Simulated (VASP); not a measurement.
# Ag4W3C4 (an interface model) in VASP: relaxation of the atoms with PBE

Aim: the relaxation of the atoms of Ag4W3C4 (an interface model) with PBE.

Everything below comes from runs of VASP 6.6.1. Logs are shortened: lines on timing, memory, paths and dates and some standing lists are left out, and cuts for length are marked.

## Step 1: The structure

The cell holds a interface, 11 atoms: a = 2.923 Å, b = 2.923 Å, c = 29.249 Å, α = 90.00°, β = 90.00°, γ = 120.00°.

The cell was built by a generator and needn't be a form met in nature.

## Step 2: Relaxation of the atoms, PBE

File INCAR:

```
SYSTEM = Ag4W3C4
PREC = Accurate
ENCUT = 520
EDIFF = 1E-6
ISMEAR = 1
SIGMA = 0.1
LREAL = .False.
LASPH = .True.
NELM = 120
ALGO = Normal
ISIF = 2
LWAVE = .False.
LCHARG = .False.
LDIPOL = .True.
IDIPOL = 3
DIPOL = 0.5 0.5 0.469
GGA = PE
IBRION = 2
NSW = 90
EDIFFG = -0.02
KPAR = 4
```

File KPOINTS:

```
regular mesh
0
Gamma
  13 13 1
  0 0 0
```

File POSCAR:

```
Ag4W3C4
1.0
    1.4613884900      2.5311991400      0.0000000000
   -2.9227769700      0.0000000000      0.0000000000
    0.0000000000      0.0000000000     29.2490871400
C W Ag
4 3 4
Selective dynamics
Direct
    0.6666670000      0.3333330000      0.2051346100  F F F
    0.6666670000      0.3333330000      0.3026496900  T T T
    0.6666670000      0.3333330000      0.4001647700  T T T
    0.6666670000      0.3333330000      0.4976798600  T T T
    0.0000000000      0.0000000000      0.2538921500  T T T
    0.0000000000      0.0000000000      0.3514072300  T T T
    0.0000000000      0.0000000000      0.4489223200  T T T
    0.0000000000      1.0000000000      0.5523824200  T T T
    0.6666670000      0.3333330000      0.6332100800  T T T
    0.3333340000      0.6666660000      0.7140377400  T T T
    0.0000000000      1.0000000000      0.7948653900  T T T
```

Potentials or basis: VASP PAW PBE potentials, release 64 (C, W_sv, Ag).

Command:

```console
cat potpaw_PBE.64/C/POTCAR potpaw_PBE.64/W_sv/POTCAR potpaw_PBE.64/Ag/POTCAR > POTCAR
mpirun -np 4 vasp_std > vasp.out
```

OUTCAR:

```text
SYSTEM = Ag4W3C4
   PREC = Accurate
   ENCUT = 520
   EDIFF = 1E-6
   ISMEAR = 1
   LREAL = .False.
   LASPH = .True.
   NELM = 120
   ISIF = 2
   GGA = PE
   IBRION = 2
   NSW = 90
   EDIFFG = -0.02

 ion  position               nearest neighbor table
   1  0.667  0.333  0.205-   5 2.21   5 2.21   5 2.21
   2  0.667  0.333  0.303-   6 2.21   5 2.21   6 2.21   5 2.21   6 2.21   5 2.21
   3  0.667  0.333  0.400-   6 2.21   7 2.21   6 2.21   6 2.21   7 2.21   7 2.21
   4  0.667  0.333  0.498-   7 2.21   7 2.21   7 2.21   8 2.33   8 2.33   8 2.33
   5  0.000  0.000  0.254-   1 2.21   2 2.21   1 2.21   2 2.21   1 2.21   2 2.21   6 2.85
   6  0.000  0.000  0.351-   2 2.21   3 2.21   2 2.21   3 2.21   2 2.21   3 2.21   5 2.85   7 2.85

   7  0.000  0.000  0.449-   4 2.21   3 2.21   4 2.21   4 2.21   3 2.21   3 2.21   6 2.85   8 3.03

   8  0.000  0.000  0.552-   4 2.33   4 2.33   4 2.33   9 2.90   9 2.90   9 2.90   7 3.03
   9  0.667  0.333  0.633-   8 2.90  10 2.90   8 2.90  10 2.90   8 2.90  10 2.90
  10  0.333  0.667  0.714-  11 2.90  11 2.90   9 2.90   9 2.90   9 2.90  11 2.90
  11  0.000  0.000  0.795-  10 2.90  10 2.90  10 2.90

  LATTYP: Found a hexagonal cell.
 ALAT       =     2.9227770023
 C/A-ratio  =    10.0072934463

  Lattice vectors:

 A1 = (   1.4613884900,   2.5311991400,   0.0000000000)
 A2 = (  -2.9227769700,   0.0000000000,   0.0000000000)
 A3 = (   0.0000000000,   0.0000000000,  29.2490871400)

Analysis of symmetry for initial positions (statically):
=====================================================================
 Subroutine PRICEL returns:
 Original cell was already a primitive cell.

 Routine SETGRP: Setting up the symmetry group for a
 hexagonal supercell.

 Subroutine GETGRP returns: Found  6 space group operations
 (whereof  6 operations were pure point group operations)
 out of a pool of 24 trial point group operations.

The static configuration has the point symmetry C_3v.

Analysis of symmetry for dynamics (positions and initial velocities):
=====================================================================
 Subroutine PRICEL returns:
 Original cell was already a primitive cell.

 Routine SETGRP: Setting up the symmetry group for a
 hexagonal supercell.

 Subroutine GETGRP returns: Found  6 space group operations
 (whereof  6 operations were pure point group operations)
 out of a pool of 24 trial point group operations.

The dynamic configuration has the point symmetry C_3v.

Analysis of constrained symmetry for selective dynamics:
=====================================================================
 Subroutine PRICEL returns:
 Original cell was already a primitive cell.

 Routine SETGRP: Setting up the symmetry group for a
 hexagonal supercell.

 Subroutine GETGRP returns: Found  6 space group operations
 (whereof  6 operations were pure point group operations)
 out of a pool of 24 trial point group operations.

The constrained configuration has the point symmetry C_3v.

 Subroutine INISYM returns: Found  6 space group operations
 (whereof  6 operations are pure point group operations),
 and found     1 'primitive' translations

----------------------------------------------------------------------------------------

                                     Primitive cell

  volume of cell :     216.3886

  direct lattice vectors                    reciprocal lattice vectors
     1.461388490  2.531199140  0.000000000     0.000000000  0.395069666  0.000000000
    -2.922776970  0.000000000  0.000000000    -0.342140372  0.197534834  0.000000000
     0.000000000  0.000000000 29.249087140     0.000000000  0.000000000  0.034189101

  length of vectors
     2.922777002  2.922776970 29.249087140     0.395069666  0.395069671  0.034189101

  position of ions in fractional coordinates (direct lattice)
     0.666667000  0.333333000  0.205134610
     0.666667000  0.333333000  0.302649690
     0.666667000  0.333333000  0.400164770
     0.666667000  0.333333000  0.497679860
     0.000000000  0.000000000  0.253892150
     0.000000000  0.000000000  0.351407230
     0.000000000  0.000000000  0.448922320
     0.000000000  0.000000000  0.552382420
     0.666667000  0.333333000  0.633210080
     0.333334000  0.666666000  0.714037740
     0.000000000  0.000000000  0.794865390

  ion indices of the primitive-cell ions
   primitive index   ion index
                 1           1
                 2           2
                 3           3
                 4           4
                 5           5
                 6           6
                 7           7
                 8           8
                 9           9
                10          10
                11          11

----------------------------------------------------------------------------------------

 KPOINTS: regular mesh

Automatic generation of k-mesh.
 Grid dimensions read from file:
 generate k-points for:   13   13    1

 Generating k-lattice:

  Cartesian coordinates                     Fractional coordinates (reciprocal lattice)
     0.000000000  0.030389974  0.000000000     0.076923077  0.000000000  0.000000000
    -0.026318490  0.015194987  0.000000000     0.000000000  0.076923077  0.000000000
     0.000000000  0.000000000  0.034189101     0.000000000  0.000000000  1.000000000

  Length of vectors
     0.030389974  0.030389975  0.034189101

  Shift w.r.t. Gamma in fractional coordinates (k-lattice)
     0.000000000  0.000000000  0.000000000

 Subroutine IBZKPT returns following result:
 ===========================================

 Found     21 irreducible k-points:

 Following reciprocal coordinates:
            Coordinates               Weight
  0.000000  0.000000  0.000000      1.000000
  0.076923  0.000000  0.000000      6.000000
  0.153846  0.000000  0.000000      6.000000
  0.230769  0.000000  0.000000      6.000000
  0.307692  0.000000  0.000000      6.000000
  0.384615  0.000000  0.000000      6.000000
[... 13 lines left out ...]
  0.384615  0.230769  0.000000      6.000000
  0.307692  0.307692  0.000000      6.000000
   k-points           NKPTS =     21   k-points in BZ     NKDIM =     21   number of bands    NBANDS=     61
   number of dos      NEDOS =    301   number of ions     NIONS =     11
   total plane-waves  NPLWV = 129024
   dimension x,y,z NGX =    24 NGY =   24 NGZ =  224
   dimension x,y,z NGXF=    48 NGYF=   48 NGZF=  448
   ions per type =               4   3   4
   NGX,Y,Z   is equivalent  to a cutoff of  13.65, 13.65, 12.73 a.u.
   NGXF,Y,Z  is equivalent  to a cutoff of  27.30, 27.30, 25.46 a.u.
 SYSTEM =  Ag4W3C4
   PREC   = accura    normal or accurate (medium, high low for compatibility)
   ISTART =      0    job   : 0-new  1-cont  2-samecut
   ICHARG =      2    charge: 1-file 2-atom 10-const
   ISPIN  =      1    spin polarized calculation?
   LNONCOLLINEAR =      F non collinear calculations
   LSORBIT =      F    spin-orbit coupling
   LASPH  =      T    aspherical Exc in radial PAW
   ENCUT  =  520.0 eV  38.22 Ry    6.18 a.u.   5.43  5.43 54.38*2*pi/ulx,y,z
   NELM   =    120;   NELMIN=  2; NELMDL= -5     # of ELM steps
   EDIFF  = 0.1E-05   stopping-criterion for ELM
   LREAL  =      F    real-space projection
   EDIFFG = -.2E-01   stopping-criterion for IOM
   NSW    =     90    number of steps for IOM
   IBRION =      2    ionic relax: 0-MD 1-quasi-New 2-CG
   NFREE  =      1    steps in history (QN), initial steepest desc. (CG)
   ISIF   =      2    stress and relaxation
   ISYM   =      2    0-nonsym 1-usesym 2-fastsym
   POTIM  = 0.5000    time-step for ionic-motion
   TEBEG  =    0.0;   TEEND  =   0.0 temperature during run
   PSTRESS=    0.0 pullay stress
   NELECT =     102.0000    total number of electrons
   NUPDOWN=      -1.0000    fix difference up-down
   EMIN   =  10.00;   EMAX   =-10.00  energy-range for DOS
   EFERMI =   0.00;   METHOD = LEGACY
   ISMEAR =     1;   SIGMA  =   0.10  broadening in eV -4-tet -1-fermi 0-gaus
   EFERMI_NEDOS =   21; number of points for ismear=-14 and -15
   IALGO  =     38    algorithm
   IMIX   =      4    mixing-type and parameters
     AMIX     =   0.40;   BMIX     =  1.00
     AMIX_MAG =   1.60;   BMIX_MAG =  1.00
  volume/ion in A,a.u.               =      19.67       132.75
  Fermi-wavevector in a.u.,A,eV,Ry     =   1.274080  2.407663 22.086072  1.623280
  Thomas-Fermi vector in A             =   2.406868
   LORBIT       =      0    0 simple, 1 ext, 2 COOP (PROOUT), +10 PAW based schemes
   GGA     = PE    functional components
   LHFCALC =     F    Hartree Fock is set to
   AEXX    =    0.0000 exact exchange contribution
   IVDW    =     0    specifies the selected vdW correction
   LEPSILON=     F    determine dielectric tensor
   LRPA    =     F    only Hartree local field effects (RPA)
 conjugate gradient relaxation of ions
 non-spin polarized calculation
 Methfessel and Paxton  Order N= 1 SIGMA  =   0.10
  energy-cutoff  :      520.00
  volume of cell :      216.39
 maximum number of plane-waves:      5929
 NGX is ok and might be reduce to    24
   NGX = 11   NGY = 11   NGZ =109

--------------------------------------- Ionic step        1  -------------------------------------------

 number of electron     102.0000016 magnetization

 Free energy of the ion-electron system (eV)
  ---------------------------------------------------
  ext. energy  EPLUGINS =         0.00000000
  ---------------------------------------------------
  free energy    TOTEN  =       -81.14324079 eV

  energy without entropy =      -81.14112689  energy(sigma->0) =      -81.14253616

------------------------ aborting loop because EDIFF is reached ----------------------------------------

  FORCE on cell =-STRESS in cart. coord.  units (eV):
  Direction    XX          YY          ZZ          XY          YZ          ZX
  --------------------------------------------------------------------------------------
  -------------------------------------------------------------------------------------
  Total        1.4288665      1.4288666     -7.2788667      0.0000000      0.0000000     -0.0000000
  in kB       10.5795680     10.5795683    -53.8939535      0.0000000      0.0000000     -0.0000000
  external PRESSURE =     -10.9116057 kB  Pullay stress =       0.0000000 kB
[... 116 lines left out ...]
  FREE ENERGIE OF THE ION-ELECTRON SYSTEM (eV)
  ---------------------------------------------------
  free  energy   TOTEN  =       -82.0358444012 eV

  energy  without entropy=      -82.0346150058  energy(sigma->0) =      -82.03543460

 dipolmoment           0.000000      0.000000      0.017208 electrons x Angstroem

[... ionic steps 4 to 57 ...]

--------------------------------------- Ionic step       58  -------------------------------------------

 number of electron     102.0000008 magnetization

------------------------ aborting loop because EDIFF is reached ----------------------------------------
[... 85 lines left out ...]
--------------------------------------- Ionic step       60  -------------------------------------------

 number of electron     102.0000009 magnetization

 dipolmoment           0.000000      0.000000     -0.082394 electrons x Angstroem

 Free energy of the ion-electron system (eV)
  ---------------------------------------------------
  ext. energy  EPLUGINS =         0.00000000
  ---------------------------------------------------
  free energy    TOTEN  =       -82.40475135 eV

  energy without entropy =      -82.40339998  energy(sigma->0) =      -82.40430089

 E-fermi :   4.0120     XC(G=0):  -8.8332

 val. band max:        3.9324188890   @ k =   0.3077   0.2308   0.0000
 cond. band min:       4.0122009943   @ k =   0.0000   0.0000   0.0000
 fundamental gap:      0.0797821053
 Fermi energy:         4.0120188620

 k-point     1 :       0.0000    0.0000    0.0000
  band No.  band energies     occupation
      1     -69.8747      2.00000
      2     -69.8399      2.00000
      3     -69.7591      2.00000
      4     -34.3975      2.00000
      5     -34.1480      2.00000
      6     -33.9319      2.00000
[... 1333 lines left out ...]
     60       8.3809      0.00000
     61       8.9028      0.00000

------------------------ aborting loop because EDIFF is reached ----------------------------------------

 vacuum level on the upper side and lower side of the slab       (xc-potential included)        -1.360         0.786

  FORCE on cell =-STRESS in cart. coord.  units (eV):
  Direction    XX          YY          ZZ          XY          YZ          ZX
  --------------------------------------------------------------------------------------
  -------------------------------------------------------------------------------------
  Total        7.4306183      7.4306185     -0.2790523      0.0000000      0.0000000     -0.0000000
  in kB       55.0175475     55.0175490     -2.0661502      0.0000001      0.0000000     -0.0000000
  external PRESSURE =      35.9896487 kB  Pullay stress =       0.0000000 kB
[... 26 lines left out ...]
  FREE ENERGIE OF THE ION-ELECTRON SYSTEM (eV)
  ---------------------------------------------------
  free  energy   TOTEN  =       -82.4047513462 eV

  energy  without entropy=      -82.4033999830  energy(sigma->0) =      -82.40430089

 reached required accuracy - stopping structural energy minimisation

 vacuum level on the upper side and lower side of the slab         7.988        10.168
```

It took 50 min on 4 MPI ranks of AMD EPYC 9R45 (Zen 5), shared host; peak memory 0.52 GiB.

Results:

```yaml
Free_energy: -82.4048 eV
Energy_gained_by_relaxing: 114.7 meV/atom
Ionic_steps: 60
Band_gap_on_the_k_mesh: none (metal or under the smearing width)
```

Step by step:
```
step  energy change (eV)  largest force (eV/Å)  pressure (GPa)
   1              0.0000                5.3500           -1.09
   3             -0.8926                2.5647           -0.51
   5             -0.9743                1.5790           -0.50
   7             -1.0356                1.5423           -0.20
   9             -1.1207                1.0138            0.12
  11             -1.1650                0.3506            0.75
  13             -1.1886                0.3293            1.20
  15             -1.2068                0.4707            1.76
  17             -1.2114                0.3613            1.89
  19             -1.2155                0.2810            1.97
  21             -1.2212                0.2072            1.98
  23             -1.2260                0.2760            2.05
  25             -1.2318                0.3187            2.37
  27             -1.2369                0.1915            2.52
  29             -1.2428                0.1716            2.67
  31             -1.2447                0.2240            2.77
  33             -1.2504                0.3201            3.12
  35             -1.2550                0.1687            3.28
  37             -1.2586                0.1313            3.33
  39             -1.2600                0.0647            3.42
  41             -1.2603                0.0398            3.41
  43             -1.2605                0.0361            3.42
  45             -1.2607                0.0348            3.41
  47             -1.2608                0.0432            3.42
  49             -1.2610                0.0684            3.44
  51             -1.2611                0.0923            3.47
  53             -1.2612                0.0648            3.48
  55             -1.2613                0.0291            3.51
  57             -1.2614                0.0439            3.53
  59             -1.2615                0.0346            3.57
  60             -1.2615                0.0217            3.60
```

Final structure:
```cif
data_structure
_symmetry_space_group_name_H-M 'P 1'
_symmetry_Int_Tables_number 1
_cell_length_a 2.9228
_cell_length_b 2.9228
_cell_length_c 29.2491
_cell_angle_alpha 90.000
_cell_angle_beta 90.000
_cell_angle_gamma 120.000
_cell_volume 216.39
loop_
_atom_site_label
_atom_site_type_symbol
_atom_site_fract_x
_atom_site_fract_y
_atom_site_fract_z
_atom_site_occupancy
C1 C 0.66667 0.33333 0.20513 1
C2 C 0.66667 0.33333 0.29468 1
C3 C 0.66667 0.33333 0.39008 1
C4 C 0.66667 0.33333 0.48205 1
W1 W 0.00000 0.00000 0.24269 1
W2 W 0.00000 0.00000 0.34231 1
W3 W 0.00000 0.00000 0.44099 1
Ag1 Ag 0.00000 0.00000 0.54106 1
Ag2 Ag 0.66667 0.33333 0.62182 1
Ag3 Ag 0.33333 0.66667 0.70411 1
Ag4 Ag 0.00000 0.00000 0.78574 1
```

Levels at points of the mesh, in eV from the Fermi level:
| k point | band 48 | band 49 | band 50 | band 51 | band 52 | band 53 | band 54 | band 55 |
| --- | --- | --- | --- | --- | --- | --- | --- | --- |
| (0.00, 0.00, 0.00) | -2.19 | -1.51 | -1.51 | -0.50 | 0.00 | 0.57 | 0.57 | 0.78 |

Spin-orbit coupling is left out, which matters for the levels of W.
